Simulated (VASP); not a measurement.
All values below come from LDA (Ceperley-Alder, Perdew-Zunger), VASP's LDA PAW potentials (set 64) (plane waves; VASP 6.6.1).

VASP input:

INCAR:
```
SYSTEM  =  CdTe
PREC  =  Accurate; ENCUT  =  400; LREAL  =  .FALSE.
LASPH  =  .TRUE.
EDIFF  =  1E-7; NELM  =  100; ALGO  =  Normal
LMAXMIX  =  4
ISMEAR  =  0; SIGMA  =  0.05
IBRION  =  6; NSW  =  1; ISIF  =  2
POTIM  =  0.015; NFREE  =  2
LWAVE  =  .FALSE.; LCHARG  =  .FALSE.
LPHON_DISPERSION  =  .TRUE.
```

POSCAR:
```
CdTe
1
    0.0000000000     6.4048824942     6.4048824942
    6.4048824942     0.0000000000     6.4048824942
    6.4048824942     6.4048824942     0.0000000000
Cd Te
8 8
Direct
  0.0000000000   0.0000000000   0.0000000000
  0.0000000000   0.0000000000   0.5000000000
  0.0000000000   0.5000000000   0.0000000000
  0.0000000000   0.5000000000   0.5000000000
  0.5000000000   0.0000000000   0.0000000000
  0.5000000000   0.0000000000   0.5000000000
  0.5000000000   0.5000000000   0.0000000000
  0.5000000000   0.5000000000   0.5000000000
  0.1250000000   0.1250000000   0.1250000000
  0.1250000000   0.1250000000   0.6250000000
  0.1250000000   0.6250000000   0.1250000000
  0.1250000000   0.6250000000   0.6250000000
  0.6250000000   0.1250000000   0.1250000000
  0.6250000000   0.1250000000   0.6250000000
  0.6250000000   0.6250000000   0.1250000000
  0.6250000000   0.6250000000   0.6250000000
```

### KPOINTS
```
Regular mesh
0
Gamma
3 3 3
```

QPOINTS:
```
k-points along high-symmetry lines
13
Line-mode
Cartesian
  0.000000   0.000000   0.000000 ! GAMMA
  0.000000   0.000000  -0.156131 ! X

  0.000000   0.000000  -0.156131 ! X
  0.039033   0.039033  -0.156131 ! U

  0.117098   0.000000  -0.117098 ! K
  0.000000   0.000000   0.000000 ! GAMMA

  0.000000   0.000000   0.000000 ! GAMMA
  0.078065   0.078065  -0.078065 ! L

  0.078065   0.078065  -0.078065 ! L
  0.078065   0.000000  -0.156131 ! W

  0.078065   0.000000  -0.156131 ! W
  0.000000   0.000000  -0.156131 ! X
```

POTCAR, in this order: Cd Te (LDA.64 set). Program: vasp_std.

The run wrote:

**OUTCAR**
```
 ion  position               nearest neighbor table
   1  0.000  0.000  0.000-   9 2.77  10 2.77  11 2.77  13 2.77
   2  0.000  0.000  0.500-  10 2.77   9 2.77  12 2.77  14 2.77
   3  0.000  0.500  0.000-  11 2.77   9 2.77  12 2.77  15 2.77
   4  0.000  0.500  0.500-  12 2.77  11 2.77  10 2.77  16 2.77
   5  0.500  0.000  0.000-  13 2.77   9 2.77  14 2.77  15 2.77
   6  0.500  0.000  0.500-  14 2.77  13 2.77  10 2.77  16 2.77
   7  0.500  0.500  0.000-  15 2.77  13 2.77  11 2.77  16 2.77
   8  0.500  0.500  0.500-  16 2.77  14 2.77  15 2.77  12 2.77
   9  0.125  0.125  0.125-   1 2.77   2 2.77   3 2.77   5 2.77
  10  0.125  0.125  0.625-   2 2.77   1 2.77   4 2.77   6 2.77
  11  0.125  0.625  0.125-   3 2.77   1 2.77   4 2.77   7 2.77
  12  0.125  0.625  0.625-   4 2.77   3 2.77   2 2.77   8 2.77
  13  0.625  0.125  0.125-   5 2.77   1 2.77   6 2.77   7 2.77
  14  0.625  0.125  0.625-   6 2.77   5 2.77   2 2.77   8 2.77
  15  0.625  0.625  0.125-   7 2.77   5 2.77   3 2.77   8 2.77
  16  0.625  0.625  0.625-   8 2.77   6 2.77   7 2.77   4 2.77
  LATTYP: Found a face centered cubic cell.
 ALAT       =    12.8097649884
 Subroutine PRICEL returns following result:
  LATTYP: Found a face centered cubic cell.
 ALAT       =     6.4048824942
 Subroutine GETGRP returns: Found 24 space group operations
The static configuration has the point symmetry T_d .
The dynamic configuration has the point symmetry T_d .
...
```

**OSZICAR**
```
       N       E                     dE             d eps       ncg     rms          rms(c)
DAV:   1     0.853276595953E+03    0.85328E+03   -0.55923E+04   688   0.119E+03
DAV:   2     0.378351199118E+01   -0.84949E+03   -0.82360E+03   766   0.321E+02
DAV:   3    -0.492408474520E+02   -0.53024E+02   -0.52574E+02   776   0.805E+01
DAV:   4    -0.502819610838E+02   -0.10411E+01   -0.10384E+01   792   0.964E+00
DAV:   5    -0.502985875122E+02   -0.16626E-01   -0.16622E-01   770   0.128E+00    0.178E+01
DAV:   6    -0.485221556908E+02    0.17764E+01   -0.42735E+00   752   0.116E+01    0.139E+01
DAV:   7    -0.483628183843E+02    0.15934E+00   -0.16285E+00   740   0.361E+00    0.428E+00
DAV:   8    -0.483406435048E+02    0.22175E-01   -0.17185E-01   720   0.244E+00    0.176E+00
DAV:   9    -0.483389624578E+02    0.16810E-02   -0.19542E-02   760   0.710E-01    0.493E-01
DAV:  10    -0.483382502350E+02    0.71222E-03   -0.28233E-03   766   0.267E-01    0.172E-01
DAV:  11    -0.483381970474E+02    0.53188E-04   -0.11744E-03   800   0.168E-01    0.462E-02
DAV:  12    -0.483381941453E+02    0.29022E-05   -0.11009E-04   718   0.603E-02    0.317E-02
DAV:  13    -0.483381981787E+02   -0.40335E-05   -0.11237E-05   732   0.998E-03    0.308E-02
DAV:  14    -0.483381975683E+02    0.61042E-06   -0.22431E-06   604   0.415E-03    0.730E-03
DAV:  15    -0.483381976694E+02   -0.10107E-06   -0.95634E-07   608   0.205E-03    0.127E-02
DAV:  16    -0.483381976124E+02    0.56976E-07   -0.12620E-07   408   0.968E-04
   1 F= -.48338198E+02 E0= -.48338198E+02  d E =-.204339E-13
 Found     2 degrees of freedom:
       N       E                     dE             d eps       ncg     rms          rms(c)
DAV:   1    -0.483367487764E+02    0.14489E-02   -0.22624E+00  1436   0.480E+00    0.169E-01
DAV:   2    -0.483376120921E+02   -0.86332E-03   -0.97452E-03  1552   0.338E-01    0.555E-02
DAV:   3    -0.483375913529E+02    0.20739E-04   -0.14391E-04  1546   0.447E-02    0.371E-02
DAV:   4    -0.483375800059E+02    0.11347E-04   -0.25915E-05  1544   0.242E-02    0.135E-02
DAV:   5    -0.483375792147E+02    0.79126E-06   -0.80238E-06  1608   0.131E-02    0.492E-03
DAV:   6    -0.483375792753E+02   -0.60687E-07   -0.29326E-06  1490   0.750E-03    0.541E-03
DAV:   7    -0.483375792459E+02    0.29451E-07   -0.64019E-08   832   0.178E-03
   2 F= -.48337579E+02 E0= -.48337579E+02  d E =-.175775E-13
       N       E                     dE             d eps       ncg     rms          rms(c)
DAV:   1    -0.483348448500E+02    0.27344E-02   -0.73906E+00  1376   0.839E+00    0.300E-01
DAV:   2    -0.483376853923E+02   -0.28405E-02   -0.31879E-02  1552   0.619E-01    0.109E-01
DAV:   3    -0.483376155820E+02    0.69810E-04   -0.49755E-04  1518   0.898E-02    0.679E-02
DAV:   4    -0.483375802398E+02    0.35342E-04   -0.99034E-05  1560   0.498E-02    0.229E-02
DAV:   5    -0.483375796521E+02    0.58773E-06   -0.29695E-05  1600   0.229E-02    0.123E-02
DAV:   6    -0.483375795455E+02    0.10660E-06   -0.70352E-06  1490   0.109E-02    0.114E-02
DAV:   7    -0.483375792952E+02    0.25023E-06   -0.50895E-07  1200   0.569E-03    0.529E-03
DAV:   8    -0.483375792028E+02    0.92408E-07   -0.28278E-07  1200   0.365E-03
   3 F= -.48337579E+02 E0= -.48337579E+02  d E =-.161925E-13
       N       E                     dE             d eps       ncg     rms          rms(c)
DAV:   1    -0.483362210563E+02    0.13582E-02   -0.23697E+00  1376   0.487E+00    0.181E-01
DAV:   2    -0.483374501594E+02   -0.12291E-02   -0.13149E-02  1536   0.399E-01    0.732E-02
DAV:   3    -0.483374354428E+02    0.14717E-04   -0.16358E-04  1544   0.481E-02    0.461E-02
DAV:   4    -0.483374233175E+02    0.12125E-04   -0.28888E-05  1544   0.267E-02    0.893E-03
DAV:   5    -0.483374228578E+02    0.45968E-06   -0.10212E-05  1568   0.120E-02    0.880E-03
DAV:   6    -0.483374224839E+02    0.37395E-06   -0.86613E-07  1528   0.358E-03    0.706E-03
DAV:   7    -0.483374218300E+02    0.65393E-06   -0.34988E-07  1272   0.570E-03    0.298E-03
DAV:   8    -0.483374214269E+02    0.40302E-06   -0.82114E-07  1512   0.569E-03    0.131E-03
DAV:   9    -0.483374214122E+02    0.14703E-07   -0.45131E-07  1180   0.263E-03
   4 F= -.48337421E+02 E0= -.48337421E+02  d E =-.148998E-13
       N       E                     dE             d eps       ncg     rms          rms(c)
DAV:   1    -0.483366979189E+02    0.72351E-03   -0.36112E-01  1376   0.122E+00    0.265E-01
DAV:   2    -0.483374565811E+02   -0.75866E-03   -0.91208E-03  1522   0.239E-01    0.106E-01
DAV:   3    -0.483374289095E+02    0.27672E-04   -0.14377E-04  1544   0.343E-02    0.562E-02
DAV:   4    -0.483374214610E+02    0.74485E-05   -0.28866E-05  1500   0.198E-02    0.969E-03
DAV:   5    -0.483374213395E+02    0.12153E-06   -0.44528E-06  1504   0.742E-03    0.787E-03
DAV:   6    -0.483374213116E+02    0.27925E-07   -0.27039E-07  1210   0.168E-03
   5 F= -.48337421E+02 E0= -.48337421E+02  d E =-.135065E-13
```

**OUTCAR**
```
------------------------ aborting loop because EDIFF is reached ----------------------------------------
  FORCE on cell =-STRESS in cart. coord.  units (eV):
  Direction    XX          YY          ZZ          XY          YZ          ZX
  --------------------------------------------------------------------------------------
  Total        0.1890785      0.1913973      0.1913973      0.0000000      0.1004261      0.0000000
  in kB        0.5764865      0.5835563      0.5835563      0.0000000      0.3061919      0.0000000
  external PRESSURE =       0.5811997 kB  Pullay stress =       0.0000000 kB
  volume of cell :      525.49
      direct lattice vectors                 reciprocal lattice vectors
     0.000000000  6.404882494  6.404882494    -0.078065445  0.078065445  0.078065445
     6.404882494  0.000000000  6.404882494     0.078065445 -0.078065445  0.078065445
     6.404882494  6.404882494  0.000000000     0.078065445  0.078065445 -0.078065445
 POSITION                                       TOTAL-FORCE (eV/Angst)
 -----------------------------------------------------------------------------------
      0.00000      0.00000      0.00000        -0.019164     -0.019019     -0.019019
      3.20244      3.20244      0.00000        -0.018734     -0.018269      0.018269
      3.20244      0.00000      3.20244        -0.018734      0.018269     -0.018269
      6.40488      3.20244      3.20244         0.000291      0.000346      0.000346
      0.00000      3.20244      3.20244        -0.019164      0.019019      0.019019
      3.20244      6.40488      3.20244         0.000315      0.000353     -0.000353
      3.20244      3.20244      6.40488         0.000315     -0.000353      0.000353
      6.40488      6.40488      6.40488         0.000291     -0.000346     -0.000346
      1.58622      1.60122      1.60122         0.103372      0.000000      0.000000
      4.80366      4.80366      1.60122        -0.006520     -0.007182      0.000011
      4.80366      1.60122      4.80366        -0.006520      0.000011     -0.007182
      8.00610      4.80366      4.80366        -0.001274      0.000000      0.000000
      1.60122      4.80366      4.80366        -0.001299      0.000000      0.000000
      4.80366      8.00610      4.80366        -0.006520     -0.000011      0.007182
      4.80366      4.80366      8.00610        -0.006520      0.007182     -0.000011
      8.00610      8.00610      8.00610        -0.000136      0.000000      0.000000
 -----------------------------------------------------------------------------------
    total drift:                                0.000024      0.000005      0.000004
  FREE ENERGIE OF THE ION-ELECTRON SYSTEM (eV)
  ---------------------------------------------------
  free  energy   TOTEN  =       -48.3374213116 eV

  energy  without entropy=      -48.3374213116  energy(sigma->0) =      -48.33742131
```
(Selected blocks of OUTCAR.)

The cell is a supercell, built from a database entry that may be metastable or hypothetical.
